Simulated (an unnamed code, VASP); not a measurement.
# AlP in two plane-wave programs

Aim: how closely do two programs agree when they are given the same cell, functional and k mesh? The structure shown is the end of the unnamed-code relaxation below.

Program: the unnamed code. Level of theory: plane waves, with VASP 6.6.1 beside it; PBEsol. Results are calculated unless marked as measured.

**1. Starting point**

It takes space group F-43m (No. 216, cubic). Conventional cell: a = 5.470 Å, b = 5.470 Å, c = 5.470 Å, α = 90.00°, β = 90.00°, γ = 90.00°. Nearest to P lie 4 Al at 2.37 Å. Al has 4 P at 2.37 Å nearest. Farther neighbours are not listed.

**2. The unnamed code: relaxation, PBEsol**

The unnamed code runs on its PAW soft_1 files.

This run makes the geometry at which the two programs are then compared.

File input.yaml:

```yaml
crystal:
  lattice:
    - [3.868015, 0.0, 0.0]
    - [0.0, 3.868015, 0.0]
    - [0.0, 0.0, 5.470199]
  atoms:
    - { symbol: P, position: [0.5, 0.0, 0.75] }
    - { symbol: P, position: [0.0, 0.5, 0.25] }
    - { symbol: Al, position: [0.0, 0.0, 0.0] }
    - { symbol: Al, position: [0.5, 0.5, 0.5] }
kpoints:
  mp_grid: { grid: [7, 7, 5] }
scf:
  occupations: { method: fermi_dirac, width: 0.02 }
hamiltonian:
  xc: pbesol
  pseudopotentials: { kind: paw, paw: { folder: soft_1 }, xc_functional: pbe }
basis:
  ecutwfc: 600
output:
  forces: true
  stress: true
relax:
  f_tol: 0.005
  max_steps: 70
  cell: { stress_tol: 0.02, p_target: 0, fix: [c, alpha, beta, gamma] }
```

Run with:

```console
dft run input.yaml --threads 4 --pin off --max-ram 10240MiB --backend cpu --events-out ev --progress --plain --runs-dir out
```

Numbers of over 12 decimals in the logs are rounded to 6 here.

What it wrote:

```text
Engine: dft, aarch64-unknown-linux-gnu
Pseudopotentials: kind: paw
Pseudopotential: P, paw, valence charge 5, recommended cutoff 420 eV (normal), soft_1/P.paw
Pseudopotential: Al, paw, valence charge 3, recommended cutoff 420 eV (normal), soft_1/Al.paw
Functional definition: PBEsol
  exchange = pbesol_x
  correlation = pbesol_c
Crystal: 4 atoms, lattice volume = 81.843 Å³
Basis set: ecut = 600 eV, 2725 PW (Γ), exchange–correlation on 64×64×90 points (8 copies of the dense FFT grid, shifted against one another)
Bands: 12, of which v1, the nominal top of the filled ones, is band 8 counted from 1 (7 counted from 0)
Symmetry: 16 space group operations
Space group: F-43m (ITA 216), of the structure as read, at distance tolerance 4.3e-5 Å
k-points: 30 of 245 (time reversal used)
Non-local potential: P, projectors of the file, l = 0: 2, l = 1: 2, l = 2: 1
Non-local potential: Al, projectors of the file, l = 0: 2, l = 1: 2, l = 2: 1
PAW form: soft (Blöchl's): semilocal exchange-correlation on the pseudo side does not see the compensation charge
PAW frozen core: P, regenerated for the run's functional, and the local potential with it (the file was generated under x = pbe(κ = 0.804, μ = 0.219515), c = pbe(β = 0.066725))
PAW frozen core: Al, regenerated for the run's functional, and the local potential with it (the file was generated under x = pbe(κ = 0.804, μ = 0.219515), c = pbe(β = 0.066725))
PAW one-centre angular grid: P, 110 points (default); XC on 64 Gauss nodes
PAW one-centre angular grid: Al, 110 points (default); XC on 64 Gauss nodes
Initial density: superposition of atomic densities (chi_scale 0.1, normalization cell, long waves kept (reshape's long-wave potential 0.00 eV rms))
Initial wavefunctions: pseudopotential atomic-orbital guess
Functional: x = pbesol(κ = 0.804, μ = 0.123457), c = pbesol(β = 0.046)
SCF iter   1: F=—  HF=-2532.088553 eV  |F-HF|=—  |Δ(HF+E_count)|=         —  Δρ=4.35e-2  dr2=1.96e0  ethr=3.10e-3  ⟨swp⟩=7.7  Hψ=2999  notcnv=0
preconditioner: auto → none  [insulator: Δε(μ)=2.064 eV  Ē_g=8.713 eV  σ=0.020 eV  W_gap=1.00  n_scr=14 (ndim 8)  ℏωp=16.4 eV  f_vac=0.000  D(μ)=0.00/eV (n_scr^D=0)  ε∞_Penn≈4.6]
SCF iter   2: F=—  HF=-2531.524357 eV  |F-HF|=—  |Δ(HF+E_count)|=   5.64e-1  Δρ=1.80e-2  dr2=1.83e-1  ethr=3.10e-3  ⟨swp⟩=3.0  Hψ=1052  notcnv=0
SCF iter   3: F=—  HF=-2531.478132 eV  |F-HF|=—  |Δ(HF+E_count)|=   4.62e-2  Δρ=5.87e-3  dr2=2.26e-2  ethr=1.14e-3  ⟨swp⟩=1.9  Hψ=423  notcnv=0
SCF iter   4: F=—  HF=-2531.472530 eV  |F-HF|=—  |Δ(HF+E_count)|=   5.60e-3  Δρ=4.23e-4  dr2=1.27e-4  ethr=1.41e-4  ⟨swp⟩=2.9  Hψ=650  notcnv=0
SCF iter   5: F=—  HF=-2531.472550 eV  |F-HF|=—  |Δ(HF+E_count)|=   1.97e-5  Δρ=5.61e-5  dr2=1.29e-6  ethr=7.95e-7  ⟨swp⟩=2.3  Hψ=601  notcnv=0
SCF iter   6: F=—  HF=-2531.472561 eV  |F-HF|=—  |Δ(HF+E_count)|=   1.13e-5  Δρ=6.88e-6  dr2=4.51e-8  ethr=6.25e-10  ⟨swp⟩=5.9  Hψ=1536  notcnv=0
SCF iter   7: F=-2531.472561 eV  HF=-2531.472561 eV  |F-HF|=6.96e-11  |Δ(HF+E_count)|=   9.80e-9  Δρ=4.81e-7  dr2=8.66e-11  ethr=2.82e-10  ⟨swp⟩=3.0  Hψ=1441  notcnv=0
SCF 1 converged in 7 iterations: F = -2531.472561 eV  dr2 = 8.66e-11
  greatest PAW one-centre occupation: 0.771 electrons in one spin orbital (limit 2), on the P atom at site 1 (counted from 0), in its partial waves of l = 0
relax step   1: F+E_penalty+E_count = -2531.47256120 eV  Δ(F+E_penalty+E_count) = +0.000e0 eV  max|allowed force component| = 2.776e-17 eV/Å  Δτ_max = 0.0000 Å  P = +0.004 GPa  Ω = 81.843 Å³  fix = [c, alpha, beta, gamma]  reactions: c -0.023 GPa  (7 SCF iters, dr2 threshold 1.00e-7 eV, accepted)
Initial density: handed on by an earlier stage of this run
Initial wavefunctions: pseudopotential atomic-orbital guess (no wavefunctions were taken with the density)
iter 1 solved again at ethr=2.30e-7 eV; its pass at ethr=3.10e-3 eV (dr2=3.68e-5 eV) is discarded
SCF iter   1: F=—  HF=-2531.472551 eV  |F-HF|=—  |Δ(HF+E_count)|=         —  Δρ=7.66e-7  dr2=5.38e-10  ethr=2.30e-7  ⟨swp⟩=4.0  Hψ=4347  notcnv=0
eigensolver tolerance schedule: the retry pair's looser diagonalisation over-reported the residual by 68434.86 of it (diagonalisation noise at an unbounded share of the residual, at the tolerance the schedule requests for it); recorded, not acted on — ethr = c·dr2/N_el stays at c = 1.0e-1
preconditioner: auto → none  [insulator: Δε(μ)=1.452 eV  Ē_g=8.417 eV  σ=0.020 eV  W_gap=1.00  n_scr=14 (ndim 8)  ℏωp=16.4 eV  f_vac=0.000  D(μ)=0.00/eV (n_scr^D=0)  ε∞_Penn≈4.8]
SCF iter   2: F=—  HF=-2531.472561 eV  |F-HF|=—  |Δ(HF+E_count)|=   1.00e-5  Δρ=7.88e-7  dr2=6.19e-10  ethr=3.36e-12  ⟨swp⟩=4.2  Hψ=993  notcnv=0
SCF iter   3: F=—  HF=-2531.472561 eV  |F-HF|=—  |Δ(HF+E_count)|=  1.50e-10  Δρ=4.82e-7  dr2=1.81e-10  ethr=3.36e-12  ⟨swp⟩=2.0  Hψ=542  notcnv=0
SCF iter   4: F=—  HF=-2531.472561 eV  |F-HF|=—  |Δ(HF+E_count)|=  4.00e-11  Δρ=8.46e-8  dr2=7.20e-12  ethr=1.13e-12  ⟨swp⟩=2.1  Hψ=584  notcnv=0
SCF iter   5: F=-2531.472561 eV  HF=-2531.472561 eV  |F-HF|=3.18e-12  |Δ(HF+E_count)|=  9.09e-13  Δρ=6.75e-8  dr2=4.35e-12  ethr=1.00e-12  ⟨swp⟩=5.3  Hψ=1413  notcnv=0
SCF 2 converged in 5 iterations: F = -2531.472561 eV  dr2 = 4.35e-12
relax step   2: F+E_penalty+E_count = -2531.47256120 eV  Δ(F+E_penalty+E_count) = -2.137e-11 eV  max|allowed force component| = 3.816e-17 eV/Å  Δτ_max = 0.0000 Å  P = +0.004 GPa  Ω = 81.843 Å³  fix = [c, alpha, beta, gamma]  reactions: c -0.023 GPa  stress off target by 1.76e-2 GPa on what of the cell is left free  SCF on the basis re-selected at this cell (its energy is not comparable with the rows above)  (5 SCF iters)
basis re-selected at this cell: Δ(F+E_penalty+E_count) = -2.137e-11 eV, ΔP = -0.000 GPa vs the last step (what re-selecting the basis moved, of the pressure what is left beyond the Pulay correction that the steps carried, after the strain that the cell walked since its last selection, with what the two solves' SCF thresholds leave and, on support functions, any second-order correction that the steps lacked; it is no  [...]
SCF converged after 5 iterations
Free energy (F): -2531.472561 eV
Harris-Foulkes:  -2531.472561 eV  (|F-HF|=3.18e-12)
Internal energy: -2531.472561 eV  (E = F + TS)
E sigma→0 (E₀):  -2531.472561 eV
Fermi energy:    5.665328 eV
--- Per-component energies (eV) ---
  E_band       = 7.651754
  E_kinetic    = 183.454058
  E_local      = -157.064843  (includes V_loc(G=0)·N_el)
  E_nonlocal   = 85.567769
  E_hartree    = 49.582108
  E_xc         = -219.320378
  E_vxc        = -181.037490  (∫ρ·V_xc dr)
  E_paw        = -2000.142283  (= ΣΔE_a)
  E_vpaw       = -22.431948  (= ΣTr[D̂ρ^β])
  E_aug_tail   = 0.000002  (compensation charges beyond the density's cutoff)
  E_ewald      = -473.679464
  E_core_change = 0.130470  (= ΣΔE_core)
  E_smearing   = -0.000000  (= −TS)
  E_closure    = 0.000000  (closes the sum)
  Σ components = -2531.472561   (vs F -2531.472561, Δ=0.00e0)
--- Forces (eV/Å), atoms counted from 1 ---
  atom   1  P      0.00000000     0.00000000     0.00000000
  atom   2  P      0.00000000     0.00000000     0.00000000
  atom   3  Al    -0.00000000    -0.00000000    -0.00000000
  atom   4  Al    -0.00000000    -0.00000000    -0.00000000
  max |Σ_I F_I| component: 4.16e-17 eV/Å
--- Stress (GPa, compression-positive) ---
        0.017623       0.000000      -0.000000
        0.000000       0.017623       0.000000
       -0.000000       0.000000      -0.023093
  P = ⅓ Tr σ = 0.0041 GPa (0.041 kbar)
--- Relaxed structure (1 steps of the walk, 1 accepted, 1 SCFs on fresh bases) ---
  F+E_penalty+E_count = -2531.47256120 eV   max|allowed force component| = 3.816e-17 eV/Å   (the final SCF, on the basis selected at the relaxed cell)
  cell:  # Å, volume = 81.8426 Å³
    - [3.868015, 0.0, 0.0]
    - [0.0, 3.868015, 0.0]
    - [0.0, 0.0, 5.470199]
  atoms:
    - { symbol: P, position: [0.5, 0.0, 0.750000] }
    - { symbol: P, position: [0.0, 0.5, 0.250000] }
    - { symbol: Al, position: [0.0, 0.0, 0.0] }
    - { symbol: Al, position: [0.5, 0.5, 0.500000] }
```

Together with a second run for the bands (not shown), it took 5.3 s on 4 threads of Arm Neoverse V2, shared host.

In the SCF lines HF is the Harris–Foulkes energy and dr2 the Hartree energy of the density residual, in eV; the loop may stop once dr2 is under the threshold and the program's other checks hold. Hψ counts applications of the Hamiltonian.

**3. VASP: single point, PBEsol, pair 1**

The same cell, functional, mesh and smearing now go to VASP, with its own data sets.

Lines of VASP's logs that name or quote its potential files are left out.

File INCAR:

```
SYSTEM = AlP
PREC = Accurate
ENCUT = 500
EDIFF = 1E-06
NELM = 120
ISMEAR = -1
SIGMA = 0.02
LREAL = .FALSE.
ALGO = Normal
GGA = PS
NBANDS = 14
LORBIT = 11
LWAVE = .FALSE.
LCHARG = .FALSE.
ISIF = 2
LASPH = .TRUE.
GGA_COMPAT = .FALSE.
EFERMI = MIDGAP
```

File POSCAR:

```
AlP
1.0
    3.8680150000      0.0000000000      0.0000000000
    0.0000000000      3.8680150000      0.0000000000
    0.0000000000      0.0000000000      5.4701990000
P Al
2 2
Direct
    0.5000000000      0.0000000000      0.7500000000
    0.0000000000      0.5000000000      0.2500000000
    0.0000000000      0.0000000000      0.0000000000
    0.5000000000      0.5000000000      0.5000000000
```

File KPOINTS:

```
Automatic mesh
0
Gamma
7 7 5
0 0 0
```

PAW data sets: P and Al (PBE family, release 64).

Run with:

```console
mpirun -np 1 vasp_std
```

What it wrote:

```text
[banner, memory and clock lines left out]
running    1 mpi-ranks, on    1 nodes
 distrk:  each k-point on    1 cores,    1 groups
 distr:  one band on    1 cores,    1 groups

 POSCAR found type information on POSCAR P Al
 POSCAR found :  2 types and       4 ions
|                                                                             |
|               ----> ADVICE to this user running VASP <----                  |
|                                                                             |
|     You enforced a specific xc type in the INCAR file but a different       |
|     [... a line on the potential file left out ...]
|     I HOPE YOU KNOW WHAT YOU ARE DOING!                                     |
|                                                                             |

 LDA part: xc-table for (Slater+PW92), standard interpolation
 POSCAR, INCAR and KPOINTS ok, starting setup
 FFT: planning ... GRIDC
 FFT: planning ... GRID_SOFT
 FFT: planning ... GRID
 WAVECAR not read
 entering main loop
       N       E                     dE             d eps       ncg     rms          rms(c)
DAV:   1     0.345440929397E+02    0.34544E+02   -0.56286E+03   840   0.867E+02
DAV:   2    -0.197103117810E+02   -0.54254E+02   -0.49609E+02  1094   0.139E+02
DAV:   3    -0.226810910002E+02   -0.29708E+01   -0.29520E+01  1164   0.326E+01
DAV:   4    -0.227214856568E+02   -0.40395E-01   -0.40382E-01   978   0.476E+00
DAV:   5    -0.227223658655E+02   -0.88021E-03   -0.88014E-03  1122   0.698E-01    0.617E+00
DAV:   6    -0.221018306711E+02    0.62054E+00   -0.88549E-01   906   0.439E+00    0.383E+00
DAV:   7    -0.219953072130E+02    0.10652E+00   -0.35649E-01  1038   0.285E+00    0.165E+00
DAV:   8    -0.219905516170E+02    0.47556E-02   -0.28106E-02   948   0.929E-01    0.238E-01
DAV:   9    -0.219902835257E+02    0.26809E-03   -0.14639E-03  1098   0.236E-01    0.818E-02
DAV:  10    -0.219903891813E+02   -0.10566E-03   -0.16001E-04   962   0.821E-02    0.150E-02
DAV:  11    -0.219903881926E+02    0.98867E-06   -0.24796E-05  1094   0.261E-02    0.193E-02
DAV:  12    -0.219903878996E+02    0.29309E-06   -0.40887E-06   978   0.109E-02
   1 F= -.21990388E+02 E0= -.21990388E+02  d E =-.515382E-17
```

Parts of OUTCAR (step 3):

```text
ion  position               nearest neighbor table
   1  0.500  0.000  0.750-   3 2.37   4 2.37   4 2.37   3 2.37
   2  0.000  0.500  0.250-   3 2.37   4 2.37   3 2.37   4 2.37
   3  0.000  0.000  0.000-   1 2.37   2 2.37   2 2.37   1 2.37
   4  0.500  0.500  0.500-   1 2.37   2 2.37   1 2.37   2 2.37

  LATTYP: Found a simple tetragonal cell.
 ALAT       =     3.8680150000
 C/A-ratio  =     1.4142134919

 Subroutine GETGRP returns: Found  8 space group operations
 (whereof  8 operations were pure point group operations)

The static configuration has the point symmetry D_2d.

 Found     30 irreducible k-points:

   k-points           NKPTS =     30   k-points in BZ     NKDIM =     30   number of bands    NBANDS=     14

   dimension x,y,z NGX =    28 NGY =   28 NGZ =   40
   dimension x,y,z NGXF=    56 NGYF=   56 NGZF=   80

   ENCUT  =  500.0 eV  36.75 Ry    6.06 a.u.   7.05  7.05  9.97*2*pi/ulx,y,z

   NELECT =      16.0000    total number of electrons

 k-points in reciprocal lattice and weights: Automatic mesh
   0.00000000  0.00000000  0.00000000       0.004
   0.14285714  0.00000000  0.00000000       0.016
   0.28571429  0.00000000  0.00000000       0.016
   0.42857143  0.00000000  0.00000000       0.016
   0.14285714  0.14285714  0.00000000       0.016
   0.28571429  0.14285714  0.00000000       0.033
   0.42857143  0.14285714  0.00000000       0.033
   0.28571429  0.28571429  0.00000000       0.016
   0.42857143  0.28571429  0.00000000       0.033
[...]
0.42857143  0.28571429  0.40000000       0.065
   0.42857143  0.42857143  0.40000000       0.033

 average (electrostatic) potential at core
       1 -82.5734       2 -82.5734       3 -74.8342       4 -74.8342

 E-fermi :   5.2088

 k-point     1 :       0.0000    0.0000    0.0000
  band No.  band energies     occupation
    ...
      4       2.3713      2.00000
      5       2.3713      2.00000
      6       4.4839      2.00000
      7       4.4840      2.00000
      8       4.4840      2.00000
      9       5.9335      0.00000
     10       6.8536      0.00000
     11       7.6404      0.00000
     12       8.9885      0.00000
     13       8.9885      0.00000
    ...

 k-point     2 :       0.1429    0.0000    0.0000
  band No.  band energies     occupation
    ...
      4       1.6551      2.00000
      5       2.4963      2.00000
      6       3.4711      2.00000
      7       4.1205      2.00000
      8       4.4477      2.00000
      9       6.3834      0.00000
     10       7.8197      0.00000
     11       8.2616      0.00000
     12       8.9717      0.00000
     13       9.1328      0.00000
    ...

 k-point     3 :       0.2857    0.0000    0.0000
  band No.  band energies     occupation
    ...
      4       0.9336      2.00000
      5       1.8966      2.00000
      6       2.8507      2.00000
      7       3.2041      2.00000
      8       4.2804      2.00000
      9       6.9663      0.00000
     10       8.7165      0.00000
     11       9.2292      0.00000
     12       9.5458      0.00000
     13      10.1041      0.00000
    ...

  Total        0.0337888      0.0337888      0.0130003      0.0000000      0.0000000      0.0000000
  in kB        0.6614603      0.6614603      0.2544976      0.0000000      0.0000000      0.0000000
  external PRESSURE =       0.5258061 kB  Pullay stress =       0.0000000 kB

  energy-cutoff  :      500.00
  volume of cell :       81.84
      direct lattice vectors                 reciprocal lattice vectors
     3.868015000  0.000000000  0.000000000     0.258530538  0.000000000  0.000000000
     0.000000000  3.868015000  0.000000000     0.000000000  0.258530538  0.000000000
     0.000000000  0.000000000  5.470199000     0.000000000  0.000000000  0.182808706

 POSITION                                       TOTAL-FORCE (eV/Angst)
 -----------------------------------------------------------------------------------
      1.93401      0.00000      4.10265         0.000000     -0.000000      0.000000
      0.00000      1.93401      1.36755         0.000000      0.000000     -0.000000
      0.00000      0.00000      0.00000         0.000000     -0.000000      0.000000
      1.93401      1.93401      2.73510        -0.000000      0.000000      0.000000
 -----------------------------------------------------------------------------------
    total drift:                               -0.000000     -0.000000     -0.000000

  FREE ENERGIE OF THE ION-ELECTRON SYSTEM (eV)
  ---------------------------------------------------
  free  energy   TOTEN  =       -21.9903878996 eV

  energy  without entropy=      -21.9903878996  energy(sigma->0) =      -21.99038790

 total charge
# of ion       s       p       d       tot
------------------------------------------
    1        1.008   1.581   0.000   2.589
    2        1.008   1.581   0.000   2.589
    3        0.395   0.383   0.000   0.778
    4        0.395   0.383   0.000   0.778
--------------------------------------------------
tot          2.806   3.927   0.000   6.733

[... 3 further parts left out ...]
```

The run ends at a pressure of 0.05 GPa.

**4. Comparison**

Known differences besides the potentials themselves: the cutoff is 600 eV in the unnamed code and 500 eV in VASP; the unnamed code makes its cores anew for this functional, VASP keeps those of its PBE data sets; the unnamed code's pressure holds a Pulay correction, VASP's none. Total energies have different zeros and are not compared.

Compared:

```
              quantity  unnamed  VASP  difference
        pressure (GPa)    0.00   0.05       -0.05
gap on the k mesh (eV)   1.452  1.450      +0.002
```

A gap on the mesh is an upper bound, since the band edges may lie between its points.

**5. The unnamed code: relaxation, PBEsol**

This run makes the geometry at which the two programs are then compared. The cell compared in this pair holds 81.34 Å³, against 81.84 Å³ for the pair before.

The structure compared here is the end of the unnamed-code relaxation.

input.yaml: that of step 2 with these lines changed.

```diff
@@ -2,5 +2,5 @@
   lattice:
-    - [3.868015, 0.0, 0.0]
-    - [0.0, 3.868015, 0.0]
-    - [0.0, 0.0, 5.470199]
+    - [3.887355075, 0.0, 0.0]
+    - [0.0, 3.887355075, 0.0]
+    - [0.0, 0.0, 5.36079502]
   atoms:
```

Run with:

```console
dft run input.yaml --threads 4 --pin off --max-ram 10240MiB --backend cpu --events-out ev --progress --plain --runs-dir out
```

What it wrote:

```text
[...]
Crystal: 4 atoms, lattice volume = 81.010 Å³
Basis set: ecut = 600 eV, 2717 PW (Γ), exchange–correlation on 64×64×90 points (8 copies of the dense FFT grid, shifted against one another)
Bands: 12, of which v1, the nominal top of the filled ones, is band 8 counted from 1 (7 counted from 0)
Symmetry: 16 space group operations
[...]
k-points: 30 of 245 (time reversal used)
[...]
0.000000       0.000000       1.532858
  P = ⅓ Tr σ = 0.5110 GPa (5.110 kbar)
--- Relaxed structure (3 steps of the walk, 3 accepted, 1 SCFs on fresh bases) ---
[...]
cell:  # Å, volume = 81.3449 Å³
    - [3.895385, 0, 0]
    - [0, 3.895385, 0]
    - [0, 0, 5.36079502]
  atoms:
    - { symbol: P, position: [0.500000, 0, 0.75] }
    - { symbol: P, position: [0, 0.500000, 0.25] }
    - { symbol: Al, position: [0, 0, 0] }
    - { symbol: Al, position: [0.500000, 0.500000, 0.5] }
[key lines of the parts left out:]
SCF converged after 6 iterations
Free energy (F): -2531.464683 eV
Fermi energy:    5.701801 eV
```

Together with a second run for the bands (not shown), it took 6.9 s on 4 threads of Arm Neoverse V2, shared host.

(Continued in part 2 of 2.)

[Lines on the potential files, build, host, timing and source positions are cut from VASP's logs without a mark.]

[Logs are printed without paths, hosts, clocks, repeated set-up lines and the standing remarks that a program may print on its own settings, such as how far it seeks lower states.]

[Hosts, paths, dates, database ids (printed as entryN), source tags and the programs' standing remarks are cut or masked in the printed files.]

[VASP runs that did not converge can be left out without a line of their own.]
